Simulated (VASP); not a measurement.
# Si8BC8N: single point with PBE

The system is Si8BC8N.

```xyz
18
Lattice="5.5859 -0.1133 -0.0411 -0.1133 5.7189 -0.0113 -0.0411 -0.0113 6.0730" Properties=species:S:1:pos:R:3 pbc="T T T"
Si    3.4344    3.8342    3.9285
Si    1.2675    0.8925    0.5145
Si   -0.2842    5.3336    1.8867
Si    3.1823    0.9427    2.6732
Si    4.2688    2.8938    0.9106
Si    1.4978    1.5252    4.0513
Si    0.9004    3.3214    0.4104
Si    3.6430    1.4521    5.3718
C     4.2216    5.4074    3.3068
C     3.7915    4.8314    0.7855
C     3.7267    4.9396    5.3954
C     0.6315    5.7932    4.9170
C     1.0673    4.3334    4.8796
C     2.5444    5.3203    1.4757
C     1.4534    3.6153    3.6895
C     4.8732   -0.0122    4.6872
B     1.5111    4.1764    2.1232
N     3.9509    2.5484    2.5697
```

* Program: VASP 6.6.1
* Task: single point
* Functional: PBE
* Potentials or basis: VASP PAW PBE potentials, release 64 (Si, C, B, N)
* Cutoff: 520 eV
* k mesh: 1 × 1 × 1, shifted
* Occupations: fermi-dirac, width 0.05 eV
* Spin: no spin polarisation
* Dipole correction: no
* Further INCAR settings: LREAL = Auto; ALGO = Normal; EDIFF = 1e-06; NBANDS = 51; ISYM = 0

| Property | Result |
| --- | --- |
| Pressure | 7.7 GPa |
| Largest force | 2.381 eV/Å |

Forces on the atoms (eV/Å):
```
Si  -0.334 -1.391 -0.981
Si   0.533 -0.415  0.691
Si   0.817  0.501 -0.273
Si  -0.481  0.698  0.256
Si  -0.636  0.730  1.197
Si   1.031  1.576 -0.885
Si   0.965 -0.677  0.354
Si  -0.251 -0.793 -1.029
C    1.321  0.464  0.416
C   -0.943 -0.644 -0.980
C    0.818  0.012  2.236
C    0.344 -0.784  0.954
C    0.196  0.276 -1.133
C   -0.717 -0.428 -0.546
C   -0.601 -0.570  0.569
C   -1.427  0.758 -0.200
B   -0.271  1.146 -0.469
N   -0.364 -0.456 -0.176
```

Stress tensor (GPa, compression positive):
```
11.05  6.20  1.19
 6.20 -3.77  3.51
 1.19  3.51 15.72
```

Levels at points of the mesh, in eV from the Fermi level:
```tsv
k point	band 32	band 33	band 34	band 35	band 36	band 37	band 38	band 39	band 40	band 41
(0.25, 0.25, 0.25)	-1.87	-1.52	-1.21	-0.79	-0.52	0.52	1.26	1.61	2.44	2.55
```

Run time: 48 s on 1 thread of Intel Xeon 8259CL, with other jobs on the host, peak memory 0.29 GiB.

Caveat: the k points lie up to 1.13 Å⁻¹ apart; the atoms stand as in a frame of molecular dynamics.
